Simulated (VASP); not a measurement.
## Si: NMR shieldings

What are the shielding tensors of Si? The cell has space group Fd-3m. The start is a computed cell from the Materials Project.

Program: VASP 6.6.1. Level of theory: PBE; plane waves and PAW (Si), in the first sound run; inputs show where later runs differ. Results are calculated unless marked as measured.

Most raw output is cut from this account.

**1. The starting structure**

The structure is cubic, space group Fd-3m (No. 227). The conventional cell has a = 5.444 Å, b = 5.444 Å, c = 5.444 Å, α = 90.00°, β = 90.00°, γ = 90.00°. Si has 4 Si at 2.36 Å nearest.

**2. Ground state**

A ground-state run shows first whether the cell has a gap, which the next steps need; its size sets how fine their mesh has to be.

INCAR

```
SYSTEM = Si
PREC = Accurate
ENCUT = 400
EDIFF = 1E-07
NELM = 100
ISMEAR = 0
SIGMA = 0.01
LREAL = .FALSE.
ALGO = Normal
GGA = PE
NBANDS = 10
LORBIT = 11
LWAVE = .FALSE.
LCHARG = .FALSE.
KPAR = 2
```

POSCAR

```
Si
1.0
    0.0000000000      2.7218511865      2.7218511865
    2.7218511865      0.0000000000      2.7218511865
    2.7218511865      2.7218511865      0.0000000000
Si
2
Direct
    0.5000000000      0.5000000000      0.5000000000
    0.7500000000      0.7500000000      0.7500000000
```

KPOINTS

```
Automatic mesh
0
Gamma
7 7 7
0 0 0
```

The projector-augmented-wave data sets are Si (PBE family, release 64).

The run is started by

```
mpirun -np 2 vasp_std
```

Wall time 2.4 s (2 MPI ranks of Intel Xeon 6975P-C (Granite Rapids), shared host); peak memory 0.26 GiB; 3.7 s of CPU time.

The gap is read on the k-mesh alone, so it is an upper bound where the band edges lie off the mesh.

This step gave:

- free energy (TOTEN): -10.84 eV
- Fermi energy: 5.859 eV
- pressure: 1.271 GPa
- gap on the k-mesh: 0.5858 eV
- least direct gap on the k-mesh: 2.561 eV

The cell has a gap of 0.586 eV on this mesh.

**3. Shielding tensors**

This step: chemical shifts by linear response (GIPAW), PBE; plane waves and PAW (Si) (VASP 6.6.1).

LCHIMAG computes the induced currents by linear response. It needs tightly converged orbitals and a cutoff well above the default; LEFG adds the field gradients at no cost.

INCAR

```
SYSTEM = Si
PREC = Accurate
ENCUT = 350
EDIFF = 1E-09
NELM = 100
ISMEAR = 0
SIGMA = 0.01
LREAL = .FALSE.
ALGO = Normal
GGA = PE
NBANDS = 10
LWAVE = .FALSE.
LCHARG = .FALSE.
KPAR = 2
LCHIMAG = .TRUE.
LEFG = .TRUE.
DQ = 0.001
ICHIBARE = 1
LNMR_SYM_RED = .TRUE.
```

POSCAR is that of step 2.

KPOINTS

```
Automatic mesh
0
Gamma
9 9 9
0 0 0
```

The run is started by

```
mpirun -np 2 vasp_std
```

Run time: 32 s. Hardware: 2 MPI ranks; peak memory 0.29 GiB.

This step gave:

```
Fermi energy                   : 5.837 eV
pressure                       : 1.211 GPa
gap on the k-mesh              : 0.5986 eV
least direct gap on the k-mesh : 2.563 eV
```

Valence and core; the G = 0 term is that of a spherical sample. NMR shielding, by row:

| atom | isotropic shielding (ppm) | span (ppm) | skew | isotropic shielding without the G = 0 term (ppm) |
| --- | --- | --- | --- | --- |
| Si1 | 408.8 | 0 | - | 374.6 |
| Si2 | 408.8 | 0 | - | 374.6 |

Ordered as |Vzz| ≥ |Vxx| ≥ |Vyy|, the program's way. Electric field gradients, by row:

```
atom  Vxx (V/Å²)  Vyy (V/Å²)  Vzz (V/Å²)  asymmetry
 Si1           0           0           0          -
 Si2           0           0           0          -
```

**4. Atoms moved**

The atoms are moved at random, which breaks the symmetry and shows how shieldings follow the geometry.

INCAR is that of step 3.

POSCAR

```
Si
1.0
    0.0000000000      2.7218511865      2.7218511865
    2.7218511865      0.0000000000      2.7218511865
    2.7218511865      2.7218511865      0.0000000000
Si
2
Direct
    0.5053960000      0.5065980000      0.4890360000
    0.7447980000      0.7513980000      0.7512880000
```

KPOINTS is that of step 3.

The run is started by

```
mpirun -np 2 vasp_std
```

Elapsed: 5.2 min, on 2 MPI ranks; peak memory 0.96 GiB; 10 min of CPU time.

The atoms bear forces, and field gradients depend strongly on their positions.

This step gave:

- free energy (TOTEN): -10.83 eV
- Fermi energy: 6.096 eV
- pressure: 1.289 GPa
- gap on the k-mesh: 0.3507 eV
- least direct gap on the k-mesh: 2.212 eV

Valence and core; the G = 0 term is that of a spherical sample. NMR shielding, by row:

```csv
atom,isotropic shielding (ppm),span (ppm),skew,isotropic shielding without the G = 0 term (ppm)
Si1,409.4,9.963,0.1839,375
Si2,409.4,9.963,0.1839,375
```

Ordered as |Vzz| ≥ |Vxx| ≥ |Vyy|, the program's way. Electric field gradients, by row:

| atom | Vxx (V/Å²) | Vyy (V/Å²) | Vzz (V/Å²) | asymmetry |
| --- | --- | --- | --- | --- |
| Si1 | 4.304 | 0.514 | -4.818 | 0.787 |
| Si2 | 4.304 | 0.514 | -4.818 | 0.787 |

Against the first shielding run the largest change is +0.6 ppm, on Si1.

**5. Higher-order stencil**

ICHIBARE = 2 takes the k-derivative for the susceptibility to higher order.

Edit INCAR of step 4 so:

```diff
@@ -17,3 +17,3 @@
 DQ = 0.001
-ICHIBARE = 1
+ICHIBARE = 2
 LNMR_SYM_RED = .TRUE.
```

POSCAR

```
Si
1.0
    0.0000000000      2.7218511865      2.7218511865
    2.7218511865      0.0000000000      2.7218511865
    2.7218511865      2.7218511865      0.0000000000
Si
2
Direct
    0.5000000000      0.5000000000      0.5000000000
    0.7500000000      0.7500000000      0.7500000000
```

KPOINTS is that of step 4.

The run is started by

```
mpirun -np 2 vasp_std
```

The job ended after 51 s (2 MPI ranks; peak memory 0.3 GiB).

Numbers from this step:

```yaml
free_energy_toten: -10.84 eV
fermi_energy: 5.837 eV
pressure: 1.211 GPa
gap_on_the_k_mesh: 0.5986 eV
least_direct_gap_on_the_k_mesh: 2.563 eV
```

Valence and core; the G = 0 term is that of a spherical sample. NMR shielding, by row:

```
atom  isotropic shielding (ppm)  span (ppm)  skew  isotropic shielding without the G = 0 term (ppm)
 Si1                      408.8           0     -                                             374.6
 Si2                      408.8           0     -                                             374.6
```

Ordered as |Vzz| ≥ |Vxx| ≥ |Vyy|, the program's way. Electric field gradients, by row:

```
atom  Vxx (V/Å²)  Vyy (V/Å²)  Vzz (V/Å²)  asymmetry
 Si1           0           0           0          -
 Si2           0           0           0          -
```

Against the first shielding run the largest change is +0.1 ppm, on Si1.

**6. Summary**

This step: chemical shifts by linear response (GIPAW), PBE; plane waves and PAW (VASP 6.6.1).

Derived from the runs above.

Isotropic shieldings. Cost is wall time times ranks on a shared host. Shieldings by setting:

| run | ENCUT (eV) | k mesh | Si1, Wyckoff letter a (ppm) | cost (core minutes) |
| --- | --- | --- | --- | --- |
| first shielding run | 350 | 9x9x9 | 408.8 | 1.07 |
| higher-order stencil | 350 | 9x9x9 | 408.8 | 1.7 |

**7. Summary of results**

| Quantity | Value |
| --- | --- |
| Si, isotropic shielding | 408.8 ppm |

In words: At PBE, in the first shielding run, the isotropic shieldings are Si 408.8 ppm. In the first shielding run all tensors are isotropic to 0.5 ppm, as the cubic site symmetry asks. In the undistorted cell the field gradients vanish by symmetry; what its table shows is numerical noise. Against the first shielding run, the one with higher-order stencil moves the shieldings by at most 0.052 ppm. Shifts were not obtained, since a shift is the shielding of a reference compound, computed alike, less these values. The G = 0 term is the part set by the sample's shape, taken here for a sphere. No finer mesh was run, so convergence in it isn't shown. VASP's guide advises LASPH and NLSPLINE for shieldings, which this input doesn't set; the effect wasn't tested. The cell has space group Fd-3m.

[Lines on the potential files, build, host, timing and source positions are cut from VASP's logs without a mark.]

[Logs are printed without paths, hosts, clocks, repeated set-up lines and the standing remarks that a program may print on its own settings, such as how far it seeks lower states.]

[Hosts, paths, dates, database ids (printed as entryN), source tags and the programs' standing remarks are cut or masked in the printed files.]
